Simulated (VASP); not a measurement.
# Initial- and final-state core-level shifts of InAu15

Which atoms of InAu15 bind their core electrons more tightly, and does the hole change the order?

Calculated with VASP 6.6.1; PBEsol; plane waves and PAW (Au, In_d), in the first sound run; inputs show where later runs differ.

## (1) The starting structure

The structure is monoclinic, space group C2/m (No. 12). Conventional cell: a = 10.296 Å, b = 11.889 Å, c = 5.148 Å, α = 90.00°, β = 109.47°, γ = 90.00°. Au has 11 Au at 2.97 Å and 1 In at 2.97 Å nearest. Nearest to Au lie 11 Au at 2.97 Å and 1 In at 2.97 Å. Nearest to Au lie 12 Au at 2.97 Å. Nearest to Au lie 10 Au at 2.97 Å and 2 In at 2.97 Å. Au has 11 Au at 2.97 Å and 1 In at 2.97 Å nearest. It derives from Au. Random alloy: site Au, solute In, share 0.0625, order random, lattice volume linear between typed atomic volumes. Farther neighbours are not listed.

## (2) Relaxation

The atoms are relaxed first inside the given cell, which is kept (ISIF = 0), since core levels depend on the positions.

Contents of INCAR:

```
SYSTEM = InAu15
PREC = Normal
ENCUT = 330
EDIFF = 1E-05
NELM = 100
ISMEAR = 0
SIGMA = 0.1
LREAL = Auto
ALGO = Fast
GGA = PS
NBANDS = 110
LWAVE = .FALSE.
LCHARG = .FALSE.
KPAR = 8
IBRION = 2
NSW = 50
ISIF = 0
EDIFFG = -0.05
```

Contents of POSCAR:

```
InAu15
1.0
   -8.4069412860      0.0000000000      0.0000000000
    6.3052059645     -6.3052059645      4.2034706430
    8.4069412860      8.4069412860      0.0000000000
Au In
15 1
Direct
    0.0000000000      0.5000000000      0.1250000000
    0.0000000000      0.5000000000      0.3750000000
    0.0000000000      0.5000000000      0.6250000000
    0.0000000000      0.5000000000      0.8750000000
    0.0000000000      0.0000000000      0.0000000000
    0.0000000000      0.0000000000      0.2500000000
    0.0000000000      0.0000000000      0.5000000000
    0.0000000000      0.0000000000      0.7500000000
    0.5000000000      0.5000000000      0.1250000000
    0.5000000000      0.5000000000      0.3750000000
    0.5000000000      0.5000000000      0.6250000000
    0.5000000000      0.5000000000      0.8750000000
    0.5000000000      0.0000000000      0.0000000000
    0.5000000000      0.0000000000      0.5000000000
    0.5000000000      0.0000000000      0.7500000000
    0.5000000000      0.0000000000      0.2500000000
```

Contents of KPOINTS:

```
Automatic mesh
0
Gamma
7 4 7
0 0 0
```

PAW data sets: Au and In_d (PBE family, release 64).

The run is started by

```bash
> mpirun -np 8 vasp_std
```

The log of the run:

```text
[banner, memory and clock lines left out]
running    8 mpi-ranks, on    1 nodes
 distrk:  each k-point on    1 cores,    8 groups
 distr:  one band on    1 cores,    1 groups

 POSCAR found type information on POSCAR AuIn
 POSCAR found :  2 types and      16 ions
|                                                                             |
|           W    W    AA    RRRRR   N    N  II  N    N   GGGG   !!!           |
|           W    W   A  A   R    R  NN   N  II  NN   N  G    G  !!!           |
|           W    W  A    A  R    R  N N  N  II  N N  N  G       !!!           |
|           W WW W  AAAAAA  RRRRR   N  N N  II  N  N N  G  GGG   !            |
|           WW  WW  A    A  R   R   N   NN  II  N   NN  G    G                |
|           W    W  A    A  R    R  N    N  II  N    N   GGGG   !!!           |
|                                                                             |
|     For optimal performance we recommend to set                             |
|       NCORE = 2 up to number-of-cores-per-socket                            |
|     NCORE specifies how many cores store one orbital (NPAR=cpu/NCORE).      |
|     This setting can greatly improve the performance of VASP for DFT.       |
|     The default, NCORE=1 might be grossly inefficient on modern             |
|     multi-core architectures or massively parallel machines. Do your        |
|     Unfortunately you need to use the default for GW and RPA                |
|     calculations (for HF NCORE is supported but not extensively tested      |
|     yet).                                                                   |
|                                                                             |

|                                                                             |
|               ----> ADVICE to this user running VASP <----                  |
|                                                                             |
|     You enforced a specific xc type in the INCAR file but a different       |
|     [... a line on the potential file left out ...]
|     I HOPE YOU KNOW WHAT YOU ARE DOING!                                     |
|                                                                             |

 LDA part: xc-table for (Slater+PW92), standard interpolation
 POSCAR, INCAR and KPOINTS ok, starting setup
 FFT: planning ... GRIDC
 FFT: planning ... GRID_SOFT
 FFT: planning ... GRID
 WAVECAR not read
 entering main loop
       N       E                     dE             d eps       ncg     rms          rms(c)
DAV:   1     0.113651579441E+04    0.11365E+04   -0.65302E+04 13224   0.118E+03
DAV:   2     0.205414478842E+02   -0.11160E+04   -0.10445E+04 13808   0.312E+02
DAV:   3    -0.635760922550E+02   -0.84118E+02   -0.77507E+02 14082   0.877E+01
DAV:   4    -0.668664660116E+02   -0.32904E+01   -0.32357E+01 14546   0.180E+01
DAV:   5    -0.669698257701E+02   -0.10336E+00   -0.10305E+00 16524   0.335E+00    0.288E+01
RMM:   6    -0.619182813933E+02    0.50515E+01   -0.13680E+01 13200   0.118E+01    0.185E+01
RMM:   7    -0.616919580601E+02    0.22632E+00   -0.18983E+00 13402   0.448E+00    0.889E+00
RMM:   8    -0.616590391834E+02    0.32919E-01   -0.21146E-01 16488   0.226E+00    0.605E-01
RMM:   9    -0.616612351280E+02   -0.21959E-02   -0.65959E-02 16179   0.815E-01    0.215E-01
RMM:  10    -0.616619181726E+02   -0.68304E-03   -0.14210E-02 18508   0.444E-01    0.156E-01
RMM:  11    -0.616620233828E+02   -0.10521E-03   -0.19773E-03 17156   0.148E-01    0.865E-02
RMM:  12    -0.616620378371E+02   -0.14454E-04   -0.38443E-04 17933   0.650E-02    0.535E-02
RMM:  13    -0.616620296730E+02    0.81640E-05   -0.11066E-04 13973   0.343E-02    0.295E-02
RMM:  14    -0.616620300441E+02   -0.37104E-06   -0.22031E-05  8052   0.176E-02
   1 F= -.61662030E+02 E0= -.61651674E+02  d E =-.616620E+02
 curvature:   0.00 expect dE= 0.000E+00 dE for cont linesearch  0.000E+00
 trial: gam= 0.00000 g(F)=  0.571E-02 g(S)=  0.000E+00 ort = 0.000E+00 (trialstep = 0.100E+01)
 search vector abs. value=  0.571E-02
 bond charge predicted
       N       E                     dE             d eps       ncg     rms          rms(c)
DAV:   1    -0.616653202022E+02   -0.32905E-02   -0.17751E+00 13930   0.325E+00    0.191E-01
RMM:   2    -0.616667438185E+02   -0.14236E-02   -0.14565E-02 13710   0.490E-01    0.795E-02
RMM:   3    -0.616670009240E+02   -0.25711E-03   -0.37497E-03 22135   0.249E-01    0.579E-02
RMM:   4    -0.616669467773E+02    0.54147E-04   -0.27037E-04 13595   0.535E-02    0.330E-02
RMM:   5    -0.616669385478E+02    0.82296E-05   -0.66477E-05 12801   0.271E-02
   2 F= -.61666939E+02 E0= -.61656582E+02  d E =-.490850E-02
[...]
3 F= -.61670842E+02 E0= -.61660481E+02  d E =-.881232E-02
 curvature:  -1.30 expect dE=-0.103E-02 dE for cont linesearch -0.987E-03
 ZBRENT: increasing intervall
 opt :   4.7621  next Energy=   -61.671474 (dE=-0.944E-02)
 bond charge predicted
       N       E                     dE             d eps       ncg     rms          rms(c)
DAV:   1    -0.616612554558E+02    0.95874E-02   -0.11175E+01 13236   0.816E+00    0.478E-01
RMM:   2    -0.616701000108E+02   -0.88446E-02   -0.90434E-02 13460   0.121E+00    0.197E-01
RMM:   3    -0.616716451844E+02   -0.15452E-02   -0.22381E-02 22440   0.609E-01    0.145E-01
RMM:   4    -0.616713132439E+02    0.33194E-03   -0.15543E-03 13700   0.128E-01    0.829E-02
RMM:   5    -0.616712557198E+02    0.57524E-04   -0.41042E-04 14433   0.662E-02    0.386E-02
RMM:   6    -0.616712563456E+02   -0.62583E-06   -0.72808E-05 13889   0.329E-02
   4 F= -.61671256E+02 E0= -.61660882E+02  d E =-.922630E-02
 curvature:  -0.83 expect dE=-0.587E-03 dE for cont linesearch -0.457E-03
 trial: gam= 0.00000 g(F)=  0.704E-03 g(S)=  0.000E+00 ort =-0.177E-02 (trialstep = 0.175E+01)
 search vector abs. value=  0.704E-03
 reached required accuracy - stopping structural energy minimisation
```

Elapsed: 12 min, on 8 MPI ranks of AMD EPYC 7R43, shared host; peak memory 6 GiB; 1.7 h of CPU time.

Lines that name or quote the potential files are left out of all logs, and their timing lines are given in words.

From OUTCAR (step 2):

```text
ion  position               nearest neighbor table
   1  0.000  0.500  0.125-   7 2.97  16 2.97   8 2.97  13 2.97  10 2.97  14 2.97   8 2.97  12 2.97
                             2 2.97   4 2.97  15 2.97   7 2.97
   2  0.000  0.500  0.375-   8 2.97  14 2.97   5 2.97  16 2.97  11 2.97   5 2.97  15 2.97   9 2.97
                             1 2.97  13 2.97   3 2.97   8 2.97
   3  0.000  0.500  0.625-   5 2.97  15 2.97   6 2.97  14 2.97  12 2.97  13 2.97   6 2.97  10 2.97
                             2 2.97   4 2.97  16 2.97   5 2.97
   4  0.000  0.500  0.875-   6 2.97  13 2.97   7 2.97  15 2.97   9 2.97   7 2.97  16 2.97  11 2.97
                             1 2.97  14 2.97   3 2.97   6 2.97
   5  0.000  0.000  0.000-   2 2.97   9 2.97   3 2.97  12 2.97   3 2.97  10 2.97  16 2.97  15 2.97
                             6 2.97  11 2.97   8 2.97   2 2.97
   6  0.000  0.000  0.250-   3 2.97  10 2.97   4 2.97   9 2.97   4 2.97  11 2.97  14 2.97  13 2.97
                             5 2.97   7 2.97  12 2.97   3 2.97
   7  0.000  0.000  0.500-   4 2.97  11 2.97   1 2.97  10 2.97   1 2.97  12 2.97  15 2.97  16 2.97
                             6 2.97   9 2.97   8 2.97   4 2.97
   8  0.000  0.000  0.750-   1 2.97  12 2.97   2 2.97  11 2.97   9 2.97   2 2.97  13 2.97  14 2.97
                             5 2.97  10 2.97   7 2.97   1 2.97
   9  0.500  0.500  0.125-  14 2.97   6 2.97   5 2.97  15 2.97   7 2.97  10 2.97  12 2.97   4 2.97
                             2 2.97   8 2.97  15 2.97  14 2.97
  10  0.500  0.500  0.375-  15 2.97   7 2.97   6 2.97  13 2.97   8 2.97   9 2.97  11 2.97   1 2.97
                             5 2.97   3 2.97  13 2.97  15 2.97
  11  0.500  0.500  0.625-  13 2.97   8 2.97   7 2.97  16 2.97  16 2.97  10 2.97  12 2.97   2 2.97
                             6 2.97   4 2.97   5 2.97  13 2.97
  12  0.500  0.500  0.875-  16 2.97   5 2.97   8 2.97  14 2.97   6 2.97   9 2.97  11 2.97   3 2.97
                             7 2.97   1 2.97  14 2.97  16 2.97
  13  0.500  0.000  0.000-  10 2.97   1 2.97   4 2.97  11 2.97   6 2.97  15 2.97  16 2.97   8 2.97
                             3 2.97  11 2.97   2 2.97  10 2.97
  14  0.500  0.000  0.500-  12 2.97   3 2.97   2 2.97   9 2.97   8 2.97  15 2.97  16 2.97   6 2.97
                             1 2.97   9 2.97   4 2.97  12 2.97
  15  0.500  0.000  0.750-   9 2.97   4 2.97   3 2.97  10 2.97   5 2.97  13 2.97  14 2.97   7 2.97
                             2 2.97   1 2.97  10 2.97   9 2.97
  16  0.500  0.000  0.250-  11 2.97   2 2.97   1 2.97  12 2.97   7 2.97  13 2.97  14 2.97   5 2.97
                            12 2.97   4 2.97   3 2.97  11 2.97

  LATTYP: Found a base centered monoclinic cell.
 ALAT       =    10.2963582241
 B/A-ratio  =     1.1547005384
 C/A-ratio  =     0.5000000000
 COS(beta)  =    -0.3333333333

 Subroutine GETGRP returns: Found  4 space group operations
 (whereof  2 operations were pure point group operations)

The static configuration has the point symmetry C_1h.
 The point group associated with its full space group is C_2h.

 Found     60 irreducible k-points:

   k-points           NKPTS =     60   k-points in BZ     NKDIM =     60   number of bands    NBANDS=    110

   dimension x,y,z NGX =    40 NGY =   48 NGZ =   54
   dimension x,y,z NGXF=    80 NGYF=   96 NGZF=  108

   ENCUT  =  330.0 eV  24.25 Ry    4.92 a.u.  12.45 14.60 17.61*2*pi/ulx,y,z

   NELECT =     178.0000    total number of electrons

 k-points in reciprocal lattice and weights: Automatic mesh
   0.00000000  0.00000000  0.00000000       0.005
   0.14285714  0.00000000  0.00000000       0.010
   0.28571429  0.00000000  0.00000000       0.010
   0.42857143  0.00000000  0.00000000       0.010
   0.00000000  0.25000000  0.00000000       0.010
   0.14285714  0.25000000  0.00000000       0.010
   0.28571429  0.25000000  0.00000000       0.010
   0.42857143  0.25000000  0.00000000       0.010
  -0.42857143  0.25000000  0.00000000       0.010
[...]
0.28571429  0.50000000  0.42857143       0.010
  -0.28571429  0.50000000  0.42857143       0.020

 average (electrostatic) potential at core
       1 -64.9567       2 -64.9567       3 -64.9567       4 -64.9567       5 -64.9385
       6 -64.8489       7 -64.9385       8 -64.8489       9 -64.8790      10 -64.8790
      11 -65.0561      12 -65.0561      13 -64.9460      14 -64.9460      15 -64.8657
      16 -92.8734

 E-fermi :   8.2222

 k-point     1 :       0.0000    0.0000    0.0000
  band No.  band energies     occupation
    ...
     85       6.4959      2.00000
     86       7.1208      2.00000
     87       7.2681      2.00000
     88       7.4197      2.00000
     89       7.6733      2.00000
     90       8.9745      0.00000
     91       9.1004      0.00000
     92       9.7498      0.00000
     93       9.7949      0.00000
     94       9.8845      0.00000
    ...

 k-point     2 :       0.1429    0.0000    0.0000
  band No.  band energies     occupation
    ...
     87       7.1582      2.00000
     88       7.3525      2.00000
     89       7.3626      2.00000
     90       7.5202      2.00000
     91       7.7075      2.00000
     92       8.7706      0.00000
     93      10.5020      0.00000
     94      10.6047      0.00000
     95      10.7133      0.00000
     96      11.4181      0.00000
    ...

 k-point     3 :       0.2857    0.0000    0.0000
  band No.  band energies     occupation
    ...
     85       6.3502      2.00000
     86       6.6642      2.00000
     87       6.7440      2.00000
     88       8.0504      1.98489
     89       8.1380      1.76579
     90       8.3933      0.01552
     91       8.4401      0.00206
     92       8.6931      0.00000
     93       8.7101      0.00000
     94       9.6807      0.00000
    ...

  energy-cutoff  :      330.00
  volume of cell :      297.09
      direct lattice vectors                 reciprocal lattice vectors
    -8.406941286  0.000000000  0.000000000    -0.118949326  0.118949326  0.356847978
     6.305205964 -6.305205964  4.203470643     0.000000000  0.000000000  0.237898652
     8.406941286  8.406941286  0.000000000     0.000000000  0.118949326  0.178423989

 POSITION                                       TOTAL-FORCE (eV/Angst)
 -----------------------------------------------------------------------------------
     -4.20813     -2.08244      2.08716        -0.009145     -0.028321      0.019954
      6.30987     -0.01929      2.11631         0.009145      0.028321     -0.019954
      8.42624      2.09708      2.11631        -0.028321     -0.009145     -0.019954
      2.08244      4.20813      2.08716         0.028321      0.009145      0.019954
      0.01561      8.39133      0.00848        -0.025563      0.025563     -0.030406
      2.10174      2.10174      0.00000         0.000000      0.000000      0.000000
     10.49306     -2.08612      4.19499         0.025563     -0.025563      0.030406
      6.30521      6.30521      0.00000         0.000000      0.000000      0.000000
      0.00484     -2.09689      2.10174         0.007516      0.007516      0.000000
      2.09689     -0.00484      2.10174        -0.007516     -0.007516      0.000000
      4.18281      2.08107      2.10174         0.018414      0.018414      0.000000
      6.32587      4.22414      2.10174        -0.018414     -0.018414      0.000000
      4.18844      8.39191      0.00000         0.029206      0.029206      0.000000
      0.01503      4.21851      0.00000        -0.029206     -0.029206      0.000000
      2.10174      6.30521      0.00000         0.000000      0.000000      0.000000
     -2.10174      2.10174      0.00000         0.000000      0.000000      0.000000
 -----------------------------------------------------------------------------------
    total drift:                                0.000000      0.000000      0.000000

  FREE ENERGIE OF THE ION-ELECTRON SYSTEM (eV)
  ---------------------------------------------------
  free  energy   TOTEN  =       -61.6712563456 eV

  energy  without entropy=      -61.6505078740  energy(sigma->0) =      -61.66088211

 reached required accuracy - stopping structural energy minimisation

[... 3 further parts left out ...]
```

The PAW data sets were made with PBE, which is usual practice but a small mismatch for other functionals. The run keeps the 4 symmetry operations of its start, so it cannot find a distortion of lower symmetry.

Step by step:

| step | energy less that of the first step (eV) | largest force (eV/Å) |
| --- | --- | --- |
| 1 | 0.0000 | 0.1272 |
| 2 | -0.0049 | 0.0879 |
| 3 | -0.0088 | 0.0501 |
| 4 | -0.0092 | 0.0472 |

The atoms that moved most (Å):

| atom | dx | dy | dz | length |
| --- | --- | --- | --- | --- |
| Au11 | -0.021 | -0.021 | 0.000 | 0.029 |
| Au12 | 0.021 | 0.021 | 0.000 | 0.029 |
| Au1 | -0.005 | 0.019 | -0.015 | 0.025 |
| Au4 | -0.019 | 0.005 | -0.015 | 0.025 |
| Au2 | 0.005 | -0.019 | 0.015 | 0.025 |
| Au3 | 0.019 | -0.005 | 0.015 | 0.025 |
| Au7 | -0.016 | 0.016 | -0.008 | 0.024 |
| Au5 | 0.016 | -0.016 | 0.008 | 0.024 |

Final coordinates:

```xyz
16
Lattice="-8.4069 0.0000 0.0000 6.3052 -6.3052 4.2035 8.4069 8.4069 0.0000" Properties=species:S:1:pos:R:3 pbc="T T T"
Au    4.1988   -2.0824    2.0872
Au    6.3099   -0.0193    2.1163
Au    8.4262    2.0971    2.1163
Au   10.4894    4.2081    2.0872
Au    0.0156   -0.0156    0.0085
Au    2.1017    2.1017    0.0000
Au    4.1879    4.2191   -0.0085
Au    6.3052    6.3052    0.0000
Au    0.0048   -2.0969    2.1017
Au    2.0969   -0.0048    2.1017
Au    4.1828    2.0811    2.1017
Au    6.3259    4.2241    2.1017
Au   -4.2185   -0.0150    0.0000
Au    0.0150    4.2185    0.0000
Au    2.1017    6.3052    0.0000
In   -2.1017    2.1017    0.0000
```

Numbers from this step:

| Quantity | Value |
| --- | --- |
| free energy (TOTEN) | -61.6713 eV |
| energy at zero smearing | -61.6609 eV |
| Fermi energy | 8.222 eV |

At PBEsol, with these data sets, the largest force is down to 0.047 eV/Å.

(Part 1 of 3 ends here.)

[Lines on the potential files, build, host, timing and source positions are cut from VASP's logs without a mark.]

[Logs are printed without paths, hosts, clocks, repeated set-up lines and the standing remarks that a program may print on its own settings, such as how far it seeks lower states.]

[Hosts, paths, dates, database ids (printed as entryN), source tags and the programs' standing remarks are cut or masked in the printed files.]
